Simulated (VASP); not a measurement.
Calculation: PBE GGA with spin-orbit coupling, VASP's PBE PAW potentials (set 64) (plane waves; VASP).

VASP input:

File POSCAR:
```
InN
1
    3.5587860000     0.0000000000     0.0000000000
   -1.7793930000     3.0819990000     0.0000000000
    0.0000000000     0.0000000000     5.7457450000
In N
2 2
Direct
  0.6666670000   0.3333330000   0.5004800000
  0.3333330000   0.6666670000   0.0004800000
  0.6666670000   0.3333330000   0.8795200000
  0.3333330000   0.6666670000   0.3795200000
```

KPOINTS:
```
Automatic mesh
0
Gamma
7 7 4
0 0 0
```

**INCAR**
```
SYSTEM=InN
PREC=Accurate; ENCUT=400; LREAL=.False.
LASPH=.True.
EDIFF=1E-6; NELM=100; ALGO=Normal
LMAXMIX=4
ISMEAR=-1; SIGMA=0.1
GGA=PE; GGA_COMPAT=.False.
MAGMOM=12*0.0; LSORBIT=.True.; LNONCOLLINEAR=.True.
ISIF=2
LWAVE=.False.; LCHARG=.False.; LORBIT=11
```

POTCAR, in this order: In_d N (PBE.64 set). Program: vasp_ncl.

**Question.** What will the output report for the number of irreducible k-points (NKPTS), largest plane-wave count, number of space-group operations, FFT grid (NGX, NGY, NGZ)?

**Answer.** 
| Property | Value |
|---|---|
| number of irreducible k-points (NKPTS) | 32 |
| largest plane-wave count | 2364 |
| number of space-group operations | 12 |
| FFT grid (NGX, NGY, NGZ) | 24 × 24 × 40 |

The structure comes from a computed database's InN entry; how it stands against other phases isn't given here. The cell was not relaxed at this level. The run is one of a series of settings (GGA_COMPAT = .FALSE., LNONCOLLINEAR = .TRUE., LSORBIT = .TRUE., MAGMOM = 0.0 0.0 0.0 0.0 0.0 0.0 0.0 0.0 0.0 0.0 0.0 0.0, program vasp_ncl against the base run), some of them coarse on purpose.
